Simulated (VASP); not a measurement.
All values below come from PBE GGA with D3 dispersion (Becke-Johnson damping), VASP's PBE PAW potentials (set 64) (plane waves; VASP).

VASP ran on this input.

POSCAR:
```
WSe2 slab of WSe2/Ti
1
    5.6811260000     0.0000000000     0.0000000000
   -2.8405630000     4.9200000000     0.0000000000
    0.0000000000     0.0000000000    18.3436800000
W Se
3 6
Direct
  0.3333330000   0.0000000000   0.5000000000
  0.6666670000   0.6666670000   0.5000000000
  0.0000000000   0.3333330000   0.5000000000
  0.3333330000   0.3333330000   0.5918420760
  0.3333330000   0.3333330000   0.4081579240
  0.6666670000   0.0000000000   0.5918420760
  0.6666670000   0.0000000000   0.4081579240
  0.0000000000   0.6666670000   0.5918420760
  0.0000000000   0.6666670000   0.4081579240
```

KPOINTS:
```
Automatic mesh
0
Gamma
5 5 1
0 0 0
```

**INCAR**
```
ALGO = Normal
DIPOL = 0.5 0.5 0.5
EDIFF = 1E-6
ENCUT = 350
GGA = PE
IDIPOL = 3
ISMEAR = 0
IVDW = 12
LASPH = .TRUE.
LCHARG = .FALSE.
LDIPOL = .TRUE.
LMAXMIX = 6
LORBIT = 11
LREAL = Auto
LVHAR = .TRUE.
LWAVE = .FALSE.
NELM = 100
NELMIN = 4
PREC = Normal
SIGMA = 0.05
SYMPREC = 1E-4
SYSTEM = WSe2 slab of WSe2/Ti
```

POTCAR, in this order: W Se (PBE.64 set). Program: vasp_std. Read from the step before: WAVECAR.

The resulting files:

OUTCAR:
```
 ion  position               nearest neighbor table
   1  0.333  0.000  0.500-   4 2.53   5 2.53   8 2.53   9 2.53   6 2.53   7 2.53   3 3.28   2 3.28
                             3 3.28   2 3.28   3 3.28   2 3.28
   2  0.667  0.667  0.500-   8 2.53   9 2.53   6 2.53   7 2.53   4 2.53   5 2.53   1 3.28   3 3.28
                             1 3.28   3 3.28   3 3.28   1 3.28
   3  0.000  0.333  0.500-   4 2.53   5 2.53   6 2.53   7 2.53   8 2.53   9 2.53   1 3.28   2 3.28
                             1 3.28   2 3.28   2 3.28   1 3.28
   4  0.333  0.333  0.592-   3 2.53   1 2.53   2 2.53
   5  0.333  0.333  0.408-   3 2.53   1 2.53   2 2.53
   6  0.667  0.000  0.592-   2 2.53   3 2.53   1 2.53
   7  0.667  0.000  0.408-   2 2.53   3 2.53   1 2.53
   8  0.000  0.667  0.592-   2 2.53   1 2.53   3 2.53
   9  0.000  0.667  0.408-   2 2.53   1 2.53   3 2.53
  LATTYP: Found a hexagonal cell.
 ALAT       =     5.6811260000
 C/A-ratio  =     3.2288810352
 Subroutine PRICEL returns following result:
  LATTYP: Found a hexagonal cell.
 ALAT       =     3.2800062790
 C/A-ratio  =     5.5925746597
 Subroutine GETGRP returns: Found 12 space group operations
The static configuration has the point symmetry D_3h.
The dynamic configuration has the point symmetry D_3h.
 Subroutine INISYM returns: Found 12 space group operations
 Subroutine IBZKPT returns following result:
...
```

**OSZICAR**
```
       N       E                     dE             d eps       ncg     rms          rms(c)
DAV:   1    -0.649758939415E+02   -0.64976E+02   -0.20278E-05   464   0.155E-02    0.651E-03
DAV:   2    -0.649758924625E+02    0.14791E-05   -0.19765E-05   488   0.173E-02    0.725E-03
DAV:   3    -0.649758922411E+02    0.22138E-06   -0.13016E-06   272   0.578E-03    0.256E-03
DAV:   4    -0.649758922449E+02   -0.37999E-08   -0.11101E-06   272   0.383E-03
   1 F= -.68028416E+02 E0= -.68028416E+02  d E =-.280872E-13
```

OUTCAR:
```
------------------------ aborting loop because EDIFF is reached ----------------------------------------
 Edisp (eV)   -3.05252
  FORCE on cell =-STRESS in cart. coord.  units (eV):
  Direction    XX          YY          ZZ          XY          YZ          ZX
  --------------------------------------------------------------------------------------
  Total      -0.12392    -0.12392    -0.34608     0.00000     0.00000     0.00000
  in kB      -0.38721    -0.38721    -1.08143     0.00000     0.00000     0.00000
  external pressure =       -0.62 kB  Pullay stress =        0.00 kB
  volume of cell :      512.73
      direct lattice vectors                 reciprocal lattice vectors
     5.681126000  0.000000000  0.000000000     0.176021444  0.101626016  0.000000000
    -2.840563000  4.920000000  0.000000000     0.000000000  0.203252033  0.000000000
     0.000000000  0.000000000 18.343680000     0.000000000  0.000000000  0.054514688
 POSITION                                       TOTAL-FORCE (eV/Angst)
 -----------------------------------------------------------------------------------
      1.89371      0.00000      9.17184        -0.000000      0.000000     -0.000000
      1.89371      3.28000      9.17184        -0.000000      0.000000     -0.000000
     -0.94685      1.64000      9.17184        -0.000000      0.000000     -0.000000
      0.94685      1.64000     10.85656        -0.000000      0.000000     -0.000135
      0.94685      1.64000      7.48712         0.000000     -0.000000      0.000135
      3.78742      0.00000     10.85656         0.000000     -0.000000     -0.000135
      3.78742      0.00000      7.48712         0.000000      0.000000      0.000135
     -1.89371      3.28000     10.85656         0.000000      0.000000     -0.000135
     -1.89371      3.28000      7.48712        -0.000000      0.000000      0.000135
 -----------------------------------------------------------------------------------
    total drift:                                0.000019      0.000031     -0.000002
  FREE ENERGIE OF THE ION-ELECTRON SYSTEM (eV)
  ---------------------------------------------------
  free  energy   TOTEN  =       -68.0284162644 eV

  energy  without entropy=      -68.0284162644  energy(sigma->0) =      -68.02841626

 total charge

# of ion       s       p       d       tot
------------------------------------------
    1        0.537   0.624   4.199   5.360
    2        0.537   0.624   4.199   5.360
    3        0.537   0.624   4.199   5.360
    4        1.475   2.352   0.068   3.895
    5        1.475   2.352   0.068   3.895
    6        1.475   2.352   0.068   3.895
    7        1.475   2.352   0.068   3.895
    8        1.475   2.352   0.068   3.895
    9        1.475   2.352   0.068   3.895
--------------------------------------------------
tot         10.460  15.982  13.006  39.448
```
(Selected blocks of OUTCAR.)

File OUTCAR:
```
 val. band max:       -1.4793061307   @ k =   0.0000   0.0000   0.0000

 cond. band min:       0.1971959532   @ k =   0.0000   0.0000   0.0000


 Fermi energy:        -1.2287718513

 k-point     1 :       0.0000    0.0000    0.0000
  band No.  band energies     occupation
      1     -16.2970      2.00000
      2     -15.1013      2.00000
      3     -13.9928      2.00000
      4     -13.9928      2.00000
      5     -13.8676      2.00000
      6     -13.8676      2.00000
      7      -7.7228      2.00000
      8      -6.8900      2.00000
      9      -6.8899      2.00000
     10      -6.7651      2.00000
     11      -6.7651      2.00000
     12      -5.8791      2.00000
     13      -5.8790      2.00000
     14      -5.2206      2.00000
     15      -5.2206      2.00000
     16      -4.8257      2.00000
     17      -4.8257      2.00000
     18      -3.8759      2.00000
     19      -3.8759      2.00000
     20      -3.7732      2.00000
     21      -3.7732      2.00000
     22      -3.7419      2.00000
     23      -2.6366      2.00000
     24      -2.6366      2.00000
     25      -1.9248      2.00000
     26      -1.4793      2.00000
     27      -1.4793      2.00000
     28       0.1972      0.00000
     29       0.1972      0.00000
     30       1.2777      0.00000
     31       1.2777      0.00000
     32       1.5374      0.00000

 k-point     2 :       0.2000   -0.0000    0.0000
  band No.  band energies     occupation
      1     -16.1004      2.00000
      2     -14.9934      2.00000
      3     -14.2076      2.00000
      4     -14.1130      2.00000
      5     -13.9837      2.00000
      6     -13.9405      2.00000
      7      -7.4664      2.00000
      8      -7.3183      2.00000
      9      -7.0220      2.00000
     10      -6.7595      2.00000
     11      -6.6084      2.00000
     12      -5.5420      2.00000
     13      -5.4732      2.00000
     14      -4.9291      2.00000
     15      -4.9251      2.00000
     16      -4.8082      2.00000
...
```

Unless said otherwise, spin-orbit coupling is left out, though it shifts the bands of the heavy elements here.

The cell is a single WSe2 layer (cut from the 2H crystal) with vacuum, in a √3 × √3 supercell. The K and K′ points of the primitive cell fold onto Γ here, so the doubly degenerate band edges printed at Γ are the monolayer's K-valley states.
